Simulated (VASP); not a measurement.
VASP runs on Co (hcp) share one base input (PBE GGA, plane waves, VASP's PBE PAW potentials (set 64)) and change the settings named in each case.

### INCAR
```
# general
SYSTEM  = Co
PREC    = Accurate
ENCUT   = 400
LREAL   = F
LASPH   = T

# electronic loop
EDIFF   = 1E-6
NELM    = 100
ALGO    = Normal
LMAXMIX = 4

# smearing
ISMEAR  = 1
SIGMA   = 0.1

# functional
GGA     = PE

# spin
ISPIN   = 2
MAGMOM  = 2*1.8

# ions
ISIF    = 2

# output
LWAVE   = F
LCHARG  = F
LORBIT  = 10
```

File POSCAR:
```
Co
1
    1.2621230000    -2.1288540000     0.0000000000
    1.2621230000     2.1288540000     0.0000000000
    0.0000000000     0.0000000000     4.1581130000
Co
2
Direct
  0.3333330000   0.6666670000   0.2500000000
  0.6771300000   0.3437960000   0.7500000000
```

KPOINTS:
```
Automatic mesh
0
Gamma
15 15 8
0 0 0
```

POTCAR, in this order: Co (PBE.64 set). Program: vasp_std.

```json
[
 {"change": "base run", "E(σ→0) (eV/atom)": "-7.0220", "pressure (GPa)": "-6.14", "largest force (eV/Å)": "0.074", "moment (μB)": "3.31", "−TS (eV)": "0.0006", "irreducible k-points": "565"},
 {"change": "KGAMMA = .TRUE., KSPACING = 0.2, KPOINTS file removed", "E(σ→0) (eV/atom)": "-7.0220", "pressure (GPa)": "-6.14", "largest force (eV/Å)": "0.074", "moment (μB)": "3.31", "−TS (eV)": "0.0006", "irreducible k-points": "565"},
 {"change": "KGAMMA = .FALSE., KSPACING = 0.8, KPOINTS file removed", "E(σ→0) (eV/atom)": "-7.0391", "pressure (GPa)": "-5.02", "largest force (eV/Å)": "0.174", "moment (μB)": "3.51", "−TS (eV)": "0.0027", "irreducible k-points": "8"},
 {"change": "KGAMMA = .TRUE., KSPACING = 0.6, KPOINTS file removed", "E(σ→0) (eV/atom)": "-6.9901", "pressure (GPa)": "-4.17", "largest force (eV/Å)": "0.072", "moment (μB)": "3.60", "−TS (eV)": "0.0019", "irreducible k-points": "26"},
 {"change": "KGAMMA = .FALSE., KSPACING = 0.35, KPOINTS file removed", "E(σ→0) (eV/atom)": "-7.0175", "pressure (GPa)": "-7.49", "largest force (eV/Å)": "0.078", "moment (μB)": "3.12", "−TS (eV)": "-0.0022", "irreducible k-points": "123"},
 {"change": "KGAMMA = .TRUE., KSPACING = 0.4, KPOINTS file removed", "E(σ→0) (eV/atom)": "-7.0229", "pressure (GPa)": "-6.52", "largest force (eV/Å)": "0.081", "moment (μB)": "3.27", "−TS (eV)": "0.0014", "irreducible k-points": "102"}
]
```

Left out are runs that ran out of time, are held back, or changed the cell or the kind of run, fixed moments of cells without a moment, rows past the twelfth, gaps on odd meshes, pressures of charged cells and columns that move by less than the noise.

The compound is Co in the hcp structure. The cell was not relaxed at this level, it is distorted from the ideal structure. The spin order is the one that the start imposed; others were not tried in this run.
